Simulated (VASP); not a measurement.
VASP runs on BaTiO$_{3}$ (space group Amm2) share one base input (LDA (Ceperley-Alder, Perdew-Zunger), plane waves, VASP's LDA PAW potentials (set 64)) and change the settings named in each case.

### KPOINTS
```
Automatic mesh
0
Gamma
7 7 7
0 0 0
```

**INCAR**
```
! general
SYSTEM =BaTiO3
PREC   =Accurate
ENCUT  =400
LREAL  =.FALSE.
LASPH  =.TRUE.   ! aspherical one-centre terms

! electronic loop
EDIFF  =1E-6
NELM   =100
ALGO   =Normal
LMAXMIX=4

! smearing
ISMEAR =0   ! Gaussian
SIGMA  =0.01   ! width (eV)

! ions
ISIF   =2   ! forces and stress, cell fixed

! output
LWAVE  =.FALSE.
LCHARG =.FALSE.
```

**POSCAR**
```
BaTiO3
1
    3.9673970000     0.0000000000     0.0000000000
    0.0000000000     2.8511450000     2.8638390000
    0.0000000000    -2.8511450000     2.8638390000
Ba Ti O
1 1 3
Direct
  0.0000000000   0.0034100000   0.0034100000
  0.5000000000   0.5185000000   0.5185000000
  0.5000000000   0.9784300000   0.4913500000
  0.5000000000   0.4913500000   0.9784300000
  0.0000000000   0.4882000000   0.4882000000
```

POTCAR, in this order: Ba_sv Ti_sv O (LDA.64 set). Program: vasp_std.

```tsv
change	E(σ→0) (eV/atom)	pressure (GPa)	largest force (eV/Å)
base run	-8.8358	-9.98	0.067
GGA = PS, POTCAR Ba_sv Ti_sv O (PBE.64 set)	-8.4095	-5.77	0.042
GGA_COMPAT = .FALSE., LNONCOLLINEAR = .TRUE., LSORBIT = .TRUE., MAGMOM = 0.0 0.0 0.0 0.0 0.0 0.0 0.0 0.0 0.0 0.0 0.0 0.0 0.0 0.0 0.0, program vasp_ncl	-8.8770	?	0.067
KPOINTS 2×2×2 Γ-centred mesh	-8.7427	-8.47	2.223
LDAU = .TRUE., LDAUJ = 0 0 0, LDAUL = -1 2 -1, LDAUTYPE = 2, LDAUU = 0 8.0 0	-7.7525	-2.72	1.944
```

Task: Some entries are withheld; supply them.

Result: 
- GGA_COMPAT = .FALSE., LNONCOLLINEAR = .TRUE., LSORBIT = .TRUE., MAGMOM = 0.0 0.0 0.0 0.0 0.0 0.0 0.0 0.0 0.0 0.0 0.0 0.0 0.0 0.0 0.0, program vasp_ncl, pressure (GPa): -9.97

Energies of different potentials or functionals have different zeros.  Unless said otherwise, spin-orbit coupling is left out, though it shifts the bands of the heavy elements here. At 400 eV the pressure can carry a Pulay error.

Left out are runs that ran out of time, are held back, or changed the cell or the kind of run, fixed moments of cells without a moment, rows past the twelfth, gaps on odd meshes, pressures of charged cells and columns that move by less than the noise.

The structure comes from a computed database's BaTiO3 entry (Amm2); how it stands against other phases isn't given here. The cell was not relaxed at this level, forces remain on its atoms, its lattice was scaled by up to 2.5 %.
